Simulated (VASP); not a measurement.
# LaN in VASP 6.6.1, single-point calculation

INCAR

```
LASPH = .TRUE.
ISIF = 2
ISMEAR = -5
GGA = CA
SIGMA = 0.01
LREAL = .TRUE.
ENCUT = 520
NSW = 0
LWAVE = .FALSE.
LCHARG = .FALSE.
PREC = Accurate
IBRION = -1
NELM = 78
NBANDS = 15
EDIFF = 1E-7
```

KPOINTS

```
KPOINTS created by Atomic Simulation Environment
0
Gamma
6 6 6
0 0 0
```

POSCAR

```
La N
 1.0000000000000000
    -0.0420000000000000    2.6960000000000002    2.7837000000000001
     2.8370000000000002   -0.1083000000000000    2.8500000000000001
     2.8045000000000000    2.7296999999999998   -0.0757000000000000
 La  N
   1   1
Cartesian
  5.4795480000000003  2.5959515299999998  2.8049459500000000
  1.4076153499999999  1.3535961599999999  1.3332308900000001
```

The recommended LDA PAW datasets give the neutral cell 16 valence electrons.

Command

```
mpirun -np 1 vasp_std
```

OSZICAR

```
N       E                     dE             d eps       ncg     rms          rms(c)
DAV:   1     0.135616620731E+03    0.13562E+03   -0.59666E+03  3432   0.151E+03
DAV:   2     0.484016809026E+00   -0.13513E+03   -0.11720E+03  4232   0.220E+02
DAV:   3    -0.201031617916E+02   -0.20587E+02   -0.19958E+02  4813   0.115E+02
DAV:   4    -0.208026574687E+02   -0.69950E+00   -0.69531E+00  5666   0.187E+01
DAV:   5    -0.208425999445E+02   -0.39942E-01   -0.39937E-01  4713   0.417E+00    0.104E+01
DAV:   6    -0.176897831734E+02    0.31528E+01   -0.34396E+01  5817   0.316E+01    0.615E+00
DAV:   7    -0.172054951349E+02    0.48429E+00   -0.34681E+00  5912   0.146E+01    0.247E+00
DAV:   8    -0.171386651572E+02    0.66830E-01   -0.27274E-01  5824   0.413E+00    0.641E-01
DAV:   9    -0.171355931499E+02    0.30720E-02   -0.26657E-02  6317   0.137E+00    0.320E-01
DAV:  10    -0.171357966412E+02   -0.20349E-03   -0.29779E-03  6076   0.484E-01    0.736E-02
DAV:  11    -0.171357811965E+02    0.15445E-04   -0.61326E-04  5978   0.155E-01    0.461E-02
DAV:  12    -0.171357682881E+02    0.12908E-04   -0.64975E-05  5640   0.659E-02    0.853E-03
DAV:  13    -0.171357685472E+02   -0.25913E-06   -0.36583E-06  5299   0.155E-02    0.512E-03
DAV:  14    -0.171357684605E+02    0.86663E-07   -0.96568E-07  5810   0.592E-03
   1 F= -.17135768E+02 E0= -.17135768E+02  d E =0.000000E+00
```

Standard output (part)

```
POSCAR found type information on POSCAR LaN
 POSCAR found :  2 types and       2 ions
|     You have a (more or less) 'small supercell' and for smaller cells       |
|     it is recommended to use the reciprocal-space projection scheme!        |
|     The real-space optimization is not efficient for small cells and it     |
|     is also less accurate ...                                               |
|     Therefore, set LREAL=.FALSE. in the INCAR file.                         |
|     The real-space projection scheme for the treatment of the non-local     |
|     real-space optimization of all non-local projectors! BE WARNED that     |
|     a calculation using the real-space projection scheme together with      |
|     non-local projectors which were not real-space optimized (according     |
|     to the plane-wave cutoff used in this calculation) might give more      |
|     or less inaccurate results. I hope you know what you are doing.         |
 LDA part: xc-table for (Slater(with rela. corr.)+CA(PZ))
 , standard interpolation
 POSCAR, INCAR and KPOINTS ok, starting setup
 WAVECAR not read
 entering main loop
```

From OUTCAR

```
k-points           NKPTS =    112   k-points in BZ     NKDIM =    112   number of bands    NBANDS=     15

   NELECT =      16.0000    total number of electrons

   dimension x,y,z NGX =    30 NGY =   30 NGZ =   30
   dimension x,y,z NGXF=    60 NGYF=   60 NGZF=   60

  energy-cutoff  :      520.00
  volume of cell :       44.86
      direct lattice vectors                 reciprocal lattice vectors
    -0.042000000  2.696000000  2.783700000    -0.173249544  0.182972433  0.179412235
     2.837000000 -0.108300000  2.850000000     0.173947460 -0.173968731  0.171112366
     2.804500000  2.729700000 -0.075700000     0.178011972  0.178724954 -0.170408439

 k-points in reciprocal lattice and weights: KPOINTS created by Atomic Simulation Env
   0.00000000  0.00000000  0.00000000       0.005
   0.16666667  0.00000000 -0.00000000       0.009
   0.33333333  0.00000000 -0.00000000       0.009
   0.50000000 -0.00000000 -0.00000000       0.005
   0.00000000  0.16666667 -0.00000000       0.009
   0.16666667  0.16666667 -0.00000000       0.009
   0.33333333  0.16666667  0.00000000       0.009
   0.50000000  0.16666667 -0.00000000       0.009
   ...

 E-fermi :   5.7699

 k-point     1 :       0.0000    0.0000    0.0000
  band No.  band energies     occupation
      1     -25.1565      2.00000
      2      -8.6825      2.00000
      3      -8.5541      2.00000
      4      -8.5100      2.00000
      5      -5.6630      2.00000
      6       3.6202      2.00000
      7       3.7410      2.00000
      8       3.9485      2.00000
      9       6.6242      0.00000
     10       9.2048      0.00000
     11       9.2226      0.00000
     12       9.3316      0.00000
     13       9.7764      0.00000
     14       9.7940      0.00000
     15       9.8201      0.00000

 k-point     2 :       0.1667    0.0000   -0.0000
  band No.  band energies     occupation
      1     -25.1238      2.00000
      2      -9.0459      2.00000
      3      -8.6845      2.00000
      4      -8.5803      2.00000
      5      -5.3281      2.00000
      6       3.7346      2.00000
      7       3.7726      2.00000
      8       4.0103      2.00000
      9       7.4472      0.00000
     10       9.1017      0.00000
     11       9.1594      0.00000
     12       9.2995      0.00000
     13       9.6516      0.00000
     14       9.7149      0.00000
     15       9.8165      0.00000

 k-point     3 :       0.3333    0.0000   -0.0000
  band No.  band energies     occupation
      1     -25.0573      2.00000
      2      -9.7694      2.00000
      3      -8.7650      2.00000
      4      -8.6689      2.00000
      5      -4.9456      2.00000
      6       3.9064      2.00000
      7       4.1143      2.00000
      8       4.4327      2.00000
      9       8.1235      0.00000
     10       9.0464      0.00000
     11       9.2211      0.00000
     12       9.3171      0.00000
     13       9.6430      0.00000
     14       9.6636      0.00000
     15       9.8229      0.00000

 ...

  Total       -1.7332807     -1.2394713     -1.2032864      0.1012059      0.3915193     -0.0675374
  in kB      -61.9084173    -44.2707928    -42.9783585      3.6148198     13.9840839     -2.4122644
  external PRESSURE =     -49.7191895 kB  Pullay stress =       0.0000000 kB

 POSITION                                       TOTAL-FORCE (eV/Angst)
 -----------------------------------------------------------------------------------
      5.47955      2.59595      2.80495         0.467262      0.447891     -0.911661
      1.40762      1.35360      1.33323        -0.467262     -0.447891      0.911661
 -----------------------------------------------------------------------------------
    total drift:                                0.110998      0.172764      0.579376

  FREE ENERGIE OF THE ION-ELECTRON SYSTEM (eV)
  ---------------------------------------------------
  free  energy   TOTEN  =       -17.1357684605 eV

  energy  without entropy=      -17.1357684605  energy(sigma->0) =      -17.13576846
```

It converged. Results: gap between bands v and c on the k mesh 0.95 eV; least direct gap on the k mesh 1.87 eV; pressure -5.0 GPa; largest force 1.12 eV/Å. Band v is the last that the valence electrons fill when counted band by band, and c is the next.

These settings aren't sound, so the numbers aren't properties of the crystal.

On sound settings LDA gives a gap of 0.95 eV on its mesh and a pressure of -5.7 GPa for the intended cell.

The run took about 3.7 min on one core of a shared host (Intel Xeon Platinum 8488C) and held 0.18 GiB at most.
